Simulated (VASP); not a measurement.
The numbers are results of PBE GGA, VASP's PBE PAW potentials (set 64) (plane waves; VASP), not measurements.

VASP ran on this input.

### INCAR
```
! general
SYSTEM   =  Mg2Si
PREC     =  Accurate
ENCUT    =  500
LREAL    =  .False.
LASPH    =  .True.

! electronic loop
EDIFF    =  1E-6
NELM     =  100
ALGO     =  Normal

! smearing
ISMEAR   =  1
SIGMA    =  0.1

! functional
GGA      =  PE

! ions
IBRION   =  2
NSW      =  40
ISIF     =  3
EDIFFG   =  -0.02
PSTRESS  =  450

! output
LWAVE    =  .False.
LCHARG   =  .False.
```

**KPOINTS**
```
Automatic mesh
0
G
 10 10 10
0 0 0
```

### POSCAR
```
Mg2Si
1.0
  0.0000000000   2.7977746877   2.7977746877
  2.7977746877   0.0000000000   2.7977746877
  2.7977746877   2.7977746877   0.0000000000
Mg Si
2 1
Cartesian
  1.3988873439   1.3988873439   1.3988873439
  4.1966620315   4.1966620315   4.1966620315
  5.5955493754   5.5955493754   5.5955493754
```

POTCAR, in this order: Mg Si (PBE.64 set). Program: vasp_std.

Problem. What does the run give for the energy per atom (σ→0) and band gap (on the k-mesh)?

Solution. 
- energy per atom (σ→0) = -2.274 eV/atom
- band gap (on the k-mesh) = none (metal, semimetal or under 0.01 eV)

### OSZICAR
```
...
DAV:   6    -0.693525759257E+01    0.56306E+00   -0.10410E+00   792   0.482E+00    0.293E+00
DAV:   7    -0.682284843751E+01    0.11241E+00   -0.48397E-01   920   0.339E+00    0.129E+00
DAV:   8    -0.682100492115E+01    0.18435E-02   -0.10373E-02   960   0.764E-01    0.193E-01
DAV:   9    -0.682093844660E+01    0.66475E-04   -0.21658E-04  1120   0.938E-02    0.148E-01
DAV:  10    -0.682095331760E+01   -0.14871E-04   -0.14281E-04   936   0.746E-02    0.120E-01
DAV:  11    -0.682094737362E+01    0.59440E-05   -0.10880E-05   944   0.196E-02    0.263E-02
DAV:  12    -0.682094750159E+01   -0.12797E-06   -0.47226E-07   512   0.474E-03
   1 F= 0.54808943E+01 E0= 0.54809101E+01  d E =0.548089E+01
```

The compound is Mg2Si in the antifluorite structure. It was relaxed first under an external pressure of 45 GPa. Symmetry holds it in this structure, though real Mg2Si turns into denser phases well below that pressure. F and E0 in the last line of OSZICAR include the pressure–volume term; the energy per atom above doesn't.
